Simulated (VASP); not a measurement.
Method: PW91 GGA, VASP's PBE PAW potentials (set 64) (plane waves; VASP).

The input files of a VASP run:

INCAR:
```
# general
SYSTEM = Mg
PREC   = Accurate
ENCUT  = 520   # plane-wave cut-off (eV)
LREAL  = .False.
LASPH  = .True.

# electronic loop
EDIFF  = 1E-7
NELM   = 100   # most electronic steps
ALGO   = Normal   # blocked Davidson

# smearing
ISMEAR = -5

# functional
GGA    = 91   # PW91

# ions
ISIF   = 2   # forces and stress, cell fixed

# output
LWAVE  = .False.
LCHARG = .True.
LORBIT = 11   # lm-projected
NEDOS  = 601   # DOS grid
```

File KPOINTS:
```
Regular mesh
0
Gamma
 15 15 8
0 0 0
```

POSCAR:
```
Mg
1
    1.6067055051    -2.7828960228     0.0000000000
    1.6067055051     2.7828960228    -0.0000000000
    0.0000000000     0.0000000000     5.1069117502
Mg
2
Direct
  0.3333330000   0.6666670000   0.2500000000
  0.6666670000   0.3333330000   0.7500000000
```

POTCAR, in this order: Mg (PBE.64 set). Program: vasp_std.

Output of the run:

**OSZICAR**
```
       N       E                     dE             d eps       ncg     rms          rms(c)
DAV:   1     0.719278156656E-01    0.71928E-01   -0.13089E+03  1620   0.472E+02
DAV:   2    -0.293617916574E+01   -0.30081E+01   -0.29232E+01  2220   0.291E+01
DAV:   3    -0.295825202674E+01   -0.22073E-01   -0.21538E-01  2304   0.320E+00
DAV:   4    -0.295832368991E+01   -0.71663E-04   -0.72091E-04  2232   0.148E-01
DAV:   5    -0.295832407470E+01   -0.38478E-06   -0.39990E-06  2220   0.872E-03    0.946E-01
DAV:   6    -0.295622336702E+01    0.21007E-02   -0.10709E-03  1980   0.354E-01    0.610E-01
DAV:   7    -0.295472048163E+01    0.15029E-02   -0.37721E-03  1734   0.723E-01    0.341E-02
DAV:   8    -0.295473233554E+01   -0.11854E-04   -0.10546E-05  2574   0.287E-02    0.155E-02
DAV:   9    -0.295474519481E+01   -0.12859E-04   -0.45520E-06  1878   0.206E-02    0.861E-04
DAV:  10    -0.295474519753E+01   -0.27271E-08   -0.49653E-08  1914   0.217E-03
   1 F= -.29547452E+01 E0= -.29547452E+01  d E =0.000000E+00
```

### OUTCAR
```
------------------------ aborting loop because EDIFF is reached ----------------------------------------
  FORCE on cell =-STRESS in cart. coord.  units (eV):
  Direction    XX          YY          ZZ          XY          YZ          ZX
  --------------------------------------------------------------------------------------
  Total       -0.0704805     -0.0704805      0.0782540     -0.0000000     -0.0000000     -0.0000000
  in kB       -2.4726236     -2.4726244      2.7453362     -0.0000000     -0.0000000     -0.0000000
  external PRESSURE =      -0.7333040 kB  Pullay stress =       0.0000000 kB
  volume of cell :       45.67
      direct lattice vectors                 reciprocal lattice vectors
     1.606705505 -2.782896023  0.000000000     0.311195797 -0.179668948  0.000000000
     1.606705505  2.782896023  0.000000000     0.311195797  0.179668948  0.000000000
     0.000000000  0.000000000  5.106911750     0.000000000  0.000000000  0.195813057
 POSITION                                       TOTAL-FORCE (eV/Angst)
 -----------------------------------------------------------------------------------
      1.60671      0.92763      1.27673         0.000000     -0.000000      0.000000
      1.60671     -0.92763      3.83018        -0.000000      0.000000      0.000000
 -----------------------------------------------------------------------------------
    total drift:                                0.000001     -0.000006      0.000001
  FREE ENERGIE OF THE ION-ELECTRON SYSTEM (eV)
  ---------------------------------------------------
  free  energy   TOTEN  =        -2.9547451975 eV

  energy  without entropy=       -2.9547451975  energy(sigma->0) =       -2.95474520

 total charge

# of ion       s       p       d       tot
------------------------------------------
    1        0.207   0.130   0.011   0.348
    2        0.207   0.130   0.011   0.348
--------------------------------------------------
tot          0.413   0.260   0.023   0.696
```
(Selected blocks of OUTCAR.)

For a metal the tetrahedron method with Blöchl corrections gives inexact stress and forces.

The compound is Mg in the hcp structure. The cell comes from an earlier relaxation but is not a well-converged equilibrium cell: its c/a of 1.589 is clearly below the measured ratio, and stresses of opposite sign remain in the plane and along c.
